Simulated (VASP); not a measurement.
# RbAg2 (Fmmm) in VASP: further runs

One crystal, RbAg2, is run at these levels: AM05, r2SCAN0+D3(BJ); tasks: band structure, density of states.

Program: VASP 6.6.1. These are calculated values, not measurements. Logs are shortened: lines on timing, memory, paths and dates and some standing lists are left out, and cuts for length are marked.

## 1. Starting point

The structure is orthorhombic, space group Fmmm (No. 69). Conventional cell: a = 3.706 Å, b = 5.274 Å, c = 15.820 Å, α = 90.00°, β = 90.00°, γ = 90.00°. Rb (site symmetry mmm) has 4 Ag at 3.21 Å and 4 Rb at 3.22 Å as nearest neighbours. Ag (site symmetry mm2) has 2 Rb at 3.21 Å and 6 Ag at 3.22 to 3.24 Å as nearest neighbours.

The cell was built by a generator and needn't be a form met in nature.

## 2. Band structure, AM05

The input, run.py:

```python
from ase.calculators.vasp import Vasp
from ase.dft.bandgap import bandgap
from ase.spacegroup import crystal

atoms = crystal(
    ['Rb', 'Ag'],
    basis=[[0.0, 0.0, 0.0], [0.0, 0.0, 0.33403501]],
    spacegroup=69,
    setting=1,
    cellpar=[3.7056313, 5.27398058, 15.8202763, 90.0, 90.0, 90.0],
    primitive_cell=True,
)
calc = Vasp(
    directory='calc',
    xc='am05',
    pp='PBE',
    setups='recommended',
    prec='Accurate',
    encut=520,
    ediff=1e-06,
    ismear=1,
    sigma=0.2,
    lreal=False,
    lasph=True,
    nelm=100,
    algo='Normal',
    isif=2,
    lwave=False,
    lcharg=True,
    lmaxmix=4,
    kpts=[9, 9, 9],
    gamma=True,
)
atoms.calc = calc

print('energy (eV):', atoms.get_potential_energy())
print('free energy (eV):', atoms.get_potential_energy(force_consistent=True))
efermi = calc.get_fermi_level()
print('Fermi level (eV):', efermi)
path = atoms.cell.bandpath(npoints=40, eps=1e-4)
print('path:', path.path)
calc.set(kpts=path.kpts, reciprocal=True, icharg=11, isym=0, lcharg=False)
calc.calculate(atoms)
print('gap on the path (eV):', bandgap(calc, efermi=efermi)[0])
print('direct gap on the path (eV):', bandgap(calc, efermi=efermi, direct=True)[0])
```

Potentials or basis: VASP PAW PBE potentials, release 64 (Rb_sv, Ag).

The run is started by

```
> python run.py
```

Standard output:

```text
energy (eV): -5.02690096
free energy (eV): -5.02732918
Fermi level (eV): 4.37859822
path: GYTZGXA1Y,TX1,XAZ,LG
gap on the path (eV): 0.0
direct gap on the path (eV): 0.0
```

OUTCAR:

```text
ENCUT = 520.000000
   EDIFF = 1.00e-06
   GGA = AM
   PREC = Accurate
   ICHARG = 11
   ISIF = 2
   ISMEAR = 1
   ISYM = 0
   NELM = 100
   LASPH = .TRUE.
   LREAL = .FALSE.

 ion  position               nearest neighbor table
   1  0.000  0.000  0.000-   3 3.21   3 3.21   2 3.21   2 3.21   2 3.72   3 3.72   3 3.72   2 3.72

   2  0.334  0.334  0.666-   1 3.21   1 3.21   3 3.24   3 3.24   1 3.72   1 3.72
   3  0.666  0.666  0.334-   1 3.21   1 3.21   2 3.24   2 3.24   1 3.72   1 3.72

IMPORTANT INFORMATION: All symmetrisations will be switched off!
NOSYMM: (Re-)initialisation of all symmetry stuff for point group C_1.

----------------------------------------------------------------------------------------

                                     Primitive cell

  volume of cell :      77.2956

  direct lattice vectors                    reciprocal lattice vectors
     0.000000000  2.636990290  7.910138150    -0.269859551  0.189610103  0.063210021
     1.852815650  0.000000000  7.910138150     0.269859551 -0.189610103  0.063210021
     1.852815650  2.636990290  0.000000000     0.269859551  0.189610103 -0.063210021

  length of vectors
     8.338105501  8.124236049  3.222831616     0.335814942  0.335814942  0.335814942

  position of ions in fractional coordinates (direct lattice)
     0.000000000  0.000000000  0.000000000
     0.334035010  0.334035010  0.665964990
     0.665964990  0.665964990  0.334035010

  ion indices of the primitive-cell ions
   primitive index   ion index
                 1           1
                 2           2
                 3           3

----------------------------------------------------------------------------------------

 KPOINTS: KPOINTS created by Atomic Simulation Env

Read explicit list of k-points.

 Found     40 k-points:

 Following reciprocal coordinates:
            Coordinates               Weight
  0.000000  0.000000  0.000000      0.025000
  0.125000  0.000000  0.125000      0.025000
  0.250000  0.000000  0.250000      0.025000
  0.375000  0.000000  0.375000      0.025000
  0.500000  0.000000  0.500000      0.025000
  1.000000  0.500000  0.500000      0.025000
[... 16 lines left out ...]
  0.500000  0.070148  0.570148      0.025000
  0.500000  0.000000  0.500000      0.025000
 [... further k-points ...]
   k-points           NKPTS =     40   k-points in BZ     NKDIM =     40   number of bands    NBANDS=     19
   number of dos      NEDOS =    301   number of ions     NIONS =      3
   total plane-waves  NPLWV =  92160
   dimension x,y,z NGX =    64 NGY =   60 NGZ =   24
   dimension x,y,z NGXF=   128 NGYF=  120 NGZF=   48
   ions per type =               1   2
   NGX,Y,Z   is equivalent  to a cutoff of  12.76, 12.28, 12.38 a.u.
   NGXF,Y,Z  is equivalent  to a cutoff of  25.52, 24.56, 24.76 a.u.
 SYSTEM =  unknown system
   PREC   = accura    normal or accurate (medium, high low for compatibility)
   ISTART =      0    job   : 0-new  1-cont  2-samecut
   ICHARG =     11    charge: 1-file 2-atom 10-const
   ISPIN  =      1    spin polarized calculation?
   LNONCOLLINEAR =      F non collinear calculations
   LSORBIT =      F    spin-orbit coupling
   LASPH  =      T    aspherical Exc in radial PAW
   ENCUT  =  520.0 eV  38.22 Ry    6.18 a.u.  15.50 15.11  5.99*2*pi/ulx,y,z
   NELM   =    100;   NELMIN=  2; NELMDL=  0     # of ELM steps
   EDIFF  = 0.1E-05   stopping-criterion for ELM
   LREAL  =      F    real-space projection
   EDIFFG = 0.1E-04   stopping-criterion for IOM
   NSW    =      0    number of steps for IOM
   IBRION =     -1    ionic relax: 0-MD 1-quasi-New 2-CG
   NFREE  =      0    steps in history (QN), initial steepest desc. (CG)
   ISIF   =      2    stress and relaxation
   ISYM   =      0    0-nonsym 1-usesym 2-fastsym
   POTIM  = 0.5000    time-step for ionic-motion
   TEBEG  =    0.0;   TEEND  =   0.0 temperature during run
   PSTRESS=    0.0 pullay stress
   NELECT =      31.0000    total number of electrons
   NUPDOWN=      -1.0000    fix difference up-down
   EMIN   =  10.00;   EMAX   =-10.00  energy-range for DOS
   EFERMI =   0.00;   METHOD = LEGACY
   ISMEAR =     1;   SIGMA  =   0.20  broadening in eV -4-tet -1-fermi 0-gaus
   EFERMI_NEDOS =   21; number of points for ismear=-14 and -15
   IALGO  =     38    algorithm
   IMIX   =      4    mixing-type and parameters
     AMIX     =   0.40;   BMIX     =  1.00
     AMIX_MAG =   1.60;   BMIX_MAG =  1.00
  volume/ion in A,a.u.               =      25.77       173.87
  Fermi-wavevector in a.u.,A,eV,Ry     =   1.207287  2.281441 19.831056  1.457541
  Thomas-Fermi vector in A             =   2.342929
   LORBIT       =      0    0 simple, 1 ext, 2 COOP (PROOUT), +10 PAW based schemes
   GGA     = AM    functional components
   LHFCALC =     F    Hartree Fock is set to
   AEXX    =    0.0000 exact exchange contribution
   IVDW    =     0    specifies the selected vdW correction
   LEPSILON=     F    determine dielectric tensor
   LRPA    =     F    only Hartree local field effects (RPA)
 non-spin polarized calculation
 Methfessel and Paxton  Order N= 1 SIGMA  =   0.20
  energy-cutoff  :      520.00
  volume of cell :       77.30
 maximum number of plane-waves:      2109
 NGX is ok and might be reduce to    64

 number of electron      31.0000003 magnetization

 Free energy of the ion-electron system (eV)
  ---------------------------------------------------
  ext. energy  EPLUGINS =         0.00000000
  ---------------------------------------------------
  free energy    TOTEN  =        -5.17510934 eV

  energy without entropy =       -5.16973000  energy(sigma->0) =       -5.17331622

 E-fermi :   4.4601     XC(G=0):  -9.9061

 val. band max:        4.4550397197   @ k =   1.0000   0.5000   0.5000
 cond. band min:       4.4905799436   @ k =   0.5000   0.0000   0.5000
 fundamental gap:      0.0355402239
 Fermi energy:         4.4600696120

 k-point     1 :       0.0000    0.0000    0.0000
  band No.  band energies     occupation
      1     -24.4519      2.00000
      2      -8.5860      2.00000
      3      -7.6463      2.00000
      4      -7.2984      2.00000
      5      -0.8548      2.00000
      6      -0.4794      2.00000
[... 11 lines left out ...]
     18       7.0794     -0.00000
     19       8.1933     -0.00000

 k-point     2 :       0.1250    0.0000    0.1250
  band No.  band energies     occupation
      1     -24.3795      2.00000
      2      -8.4896      2.00000
      3      -7.8024      2.00000
      4      -7.7325      2.00000
      5      -0.4581      2.00000
      6      -0.3196      2.00000
[... 11 lines left out ...]
     18       7.6072     -0.00000
     19       8.8980      0.00000

 k-point     3 :       0.2500    0.0000    0.2500
  band No.  band energies     occupation
      1     -24.1987      2.00000
      2      -8.6477      2.00000
      3      -8.2473      2.00000
      4      -8.1529      2.00000
      5      -0.1191      2.00000
      6      -0.0964      2.00000
[... 11 lines left out ...]
     18       8.1169     -0.00000
     19       9.5375      0.00000

 k-point     4 :       0.3750    0.0000    0.3750
  band No.  band energies     occupation
      1     -24.0084      2.00000
      2      -9.4442      2.00000
      3      -8.4722      2.00000
      4      -7.9900      2.00000
      5      -0.2671      2.00000
      6      -0.2598      2.00000
[... 407 lines left out ...]
     18       6.7009     -0.00000
     19       7.3698     -0.00000

 k-point    23 :       0.5000    0.0701    0.5701
  band No.  band energies     occupation
      1     -23.9392      2.00000
      2      -9.6461      2.00000
      3      -8.7167      2.00000
      4      -7.8890      2.00000
      5      -0.2664      2.00000
      6      -0.2605      2.00000
[... 11 lines left out ...]
     18       6.8526     -0.00000
     19       6.9395     -0.00000

 k-point    24 :       0.5000    0.0000    0.5000
  band No.  band energies     occupation
      1     -23.9265      2.00000
      2      -9.7511      2.00000
      3      -8.5968      2.00000
      4      -7.8784      2.00000
      5      -0.3605      2.00000
      6      -0.3483      2.00000
[... 11 lines left out ...]
     18       6.7608     -0.00000
     19       8.1605     -0.00000

 [... further k-points ...]

------------------------ aborting loop because EDIFF is reached ----------------------------------------

  FORCE on cell =-STRESS in cart. coord.  units (eV):
  Direction    XX          YY          ZZ          XY          YZ          ZX
  --------------------------------------------------------------------------------------
  -------------------------------------------------------------------------------------
  Total        0.1212577     -1.2586338      1.0366160      1.6360254     -0.0438236     -0.0779643
  in kB        2.5134204    -26.0888642     21.4868965     33.9114072     -0.9083716     -1.6160385
  external PRESSURE =      -0.6961824 kB  Pullay stress =       0.0000000 kB

 VOLUME and BASIS-vectors are now :
 -----------------------------------------------------------------------------
  energy-cutoff  :      520.00
  volume of cell :       77.30
      direct lattice vectors                 reciprocal lattice vectors
     0.000000000  2.636990290  7.910138150    -0.269859551  0.189610103  0.063210021
     1.852815650  0.000000000  7.910138150     0.269859551 -0.189610103  0.063210021
     1.852815650  2.636990290  0.000000000     0.269859551  0.189610103 -0.063210021

 POSITION                                       TOTAL-FORCE (eV/Angst)
 -----------------------------------------------------------------------------------
      0.00000      0.00000      0.00000        -0.000001      0.000006      0.000003
      1.85282      2.63699      5.28453         0.025599      0.019771     -0.771148
      1.85282      2.63699     10.53575        -0.025597     -0.019777      0.771145
 -----------------------------------------------------------------------------------
    total drift:                               -0.000016     -0.000001      0.000005

  FREE ENERGIE OF THE ION-ELECTRON SYSTEM (eV)
  ---------------------------------------------------
  free  energy   TOTEN  =        -5.1751093390 eV

  energy  without entropy=       -5.1697299967  energy(sigma->0) =       -5.17331622
```

INCAR:

```text
ENCUT = 520.000000
SIGMA = 0.200000
EDIFF = 1.00e-06
ALGO = Normal
GGA = AM
PREC = Accurate
ICHARG = 11
ISIF = 2
ISMEAR = 1
ISYM = 0
LMAXMIX = 4
NELM = 100
LASPH = .TRUE.
LCHARG = .FALSE.
LWAVE = .FALSE.
LREAL = .FALSE.
```

Run time: 3.8 min. Hardware: 1 thread of AMD EPYC 9R45 (Zen 5), shared host; peak memory 0.26 GiB.

What came out:

- Band gap along the path: none (metal or under the smearing width)

Levels at the corners of the path, in eV from the Fermi level:
```csv
point,band 14,band 15,band 16,band 17,band 18,band 19
Γ,-3.68,-3.54,-1.62,-0.84,2.70,3.81
Y,-3.16,0.11,0.92,1.25,2.38,3.78
T,-3.16,0.00,0.08,2.18,2.92,4.07
Z,-3.68,-3.60,-3.33,1.44,1.78,3.81
Γ,-3.68,-3.54,-1.62,-0.84,2.70,3.81
X,-3.47,0.98,1.02,1.81,2.91,3.30
A1,-3.56,0.83,1.32,2.27,2.32,2.99
Y,-3.16,0.11,0.92,1.25,2.38,3.78
T,-3.16,0.00,0.08,2.18,2.92,4.07
X1,-3.47,0.98,1.02,1.81,2.91,3.30
X,-3.47,0.98,1.02,1.81,2.91,3.30
A,-3.56,0.83,1.32,2.27,2.32,2.99
Z,-3.68,-3.60,-3.33,1.44,1.78,3.81
L,-3.39,-0.41,0.18,0.25,1.86,2.09
Γ,-3.68,-3.54,-1.62,-0.84,2.70,3.81
```

Caveat: the log is that of the step along the path at fixed density, whose energy, stress, charges and moments have no meaning; the PAW data sets were made with another functional, which shifts forces and pressure a little.

## 3. Density of states, r2SCAN0+D3(BJ) (atoms moved at random, drawn with an rms of 0.05 Å)

The input, POSCAR:

```
RbAg2
1.0
    0.0000000000      2.6369902900      7.9101381500
    1.8528156500      0.0000000000      7.9101381500
    1.8528156500      2.6369902900      0.0000000000
Rb Ag
1 2
Direct
   -0.0028230000      0.0029560000     -0.0079260000
    0.3369410000      0.3331500000      0.6822120000
    0.6726620000      0.6648180000      0.3413750000
```

The input, INCAR.step1:

```
SYSTEM = RbAg2
ALGO = Normal ; EDIFF = 1E-5
ENCUT = 520 ; GGA = PE
ISIF = 2 ; ISMEAR = 0
LASPH = .TRUE. ; LCHARG = .FALSE.
LMAXMIX = 4 ; LREAL = .FALSE.
LWAVE = .TRUE. ; NBANDS = 16
NELM = 80 ; PREC = Accurate
SIGMA = 0.01
```

The input, INCAR.step2:

```
SYSTEM = RbAg2
AEXX = 0.25 ; ALGO = Normal
EDIFF = 1E-6 ; ENCUT = 520
ISIF = 2 ; ISMEAR = 0
ISTART = 1 ; IVDW = 12
LASPH = .TRUE. ; LCHARG = .FALSE.
LHFCALC = .TRUE. ; LMAXMIX = 4
LMIXTAU = .TRUE. ; LORBIT = 11
LREAL = .FALSE. ; LWAVE = .FALSE.
METAGGA = R2SCAN ; NBANDS = 16
NEDOS = 2001 ; NELM = 80
PREC = Accurate ; PRECFOCK = Normal
SIGMA = 0.01 ; VDW_A1 = 0.4534
VDW_A2 = 5.8972 ; VDW_S6 = 1.0
VDW_S8 = 1.1846
```

The input, KPOINTS:

```
k-points
0
G
  1 1 1
  0 0 0
```

Potentials or basis: VASP PAW PBE potentials, release 64 (Rb_sv, Ag).

The run is started by

```
> cat potpaw_PBE.64/Rb_sv/POTCAR potpaw_PBE.64/Ag/POTCAR > POTCAR
> cp INCAR.step1 INCAR
> mpirun -np 1 vasp_std > vasp.out
> cp INCAR.step2 INCAR
> mpirun -np 1 vasp_std > vasp.out
```

Wall time 38 s (1 thread of AMD EPYC 9R45 (Zen 5), shared host); peak memory 0.29 GiB.

The run converged, but some of its settings lie outside the range that counts as converged, so its numbers aren't taken as properties of the crystal.

What came out:

```
Free energy                                           : -49.5754 eV
Pressure                                              : 1.0 GPa
Largest force                                         : 1.022 eV/Å
Band gap on the k mesh                                : none (metal or under the smearing width)
Valence electrons inside the program's atomic spheres : Rb 7.51; Ag 9.92, 9.91
Dispersion energy per atom                            : -0.240 eV
```

Caveat: the k mesh is coarse (spacing up to 2.11 Å⁻¹), so the values aren't converged, least of all with exact exchange; the PAW data sets were made with another functional, which shifts forces and pressure a little; pairwise dispersion overbinds metals, which lowers pressure and volume.

## 4. For comparison

An earlier run on the cell as given: functional PBE; potentials or basis VASP PAW PBE potentials, release 64 (Rb_sv, Ag); cutoff 520 eV; k mesh 9 × 9 × 9; occupations fermi-dirac, width 0.05 eV; no spin polarisation.

- Pressure: 1.5 GPa
- Largest force: 0.921 eV/Å
- Band gap on the k mesh: none (metal or under the smearing width)
